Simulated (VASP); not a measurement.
All values below come from PBE GGA, VASP's PBE PAW potentials (set 64) (plane waves; VASP 6.6.1). Each cell was relaxed at this level, without spin-orbit coupling.

Task: Which of these comes out without a gap?
(A) ZnF2, P4_2/mnm (136)
(B) Se, P3_121 (152)
(C) CuZn, Pm-3m (221)
(D) HgS, P3_221 (154)

Result: C, CuZn, Pm-3m (221). The others have gaps of 1.76 eV (HgS, P3_221 (154)), 0.97 eV (Se, P3_121 (152)), 3.43 eV (ZnF2, P4_2/mnm (136)).
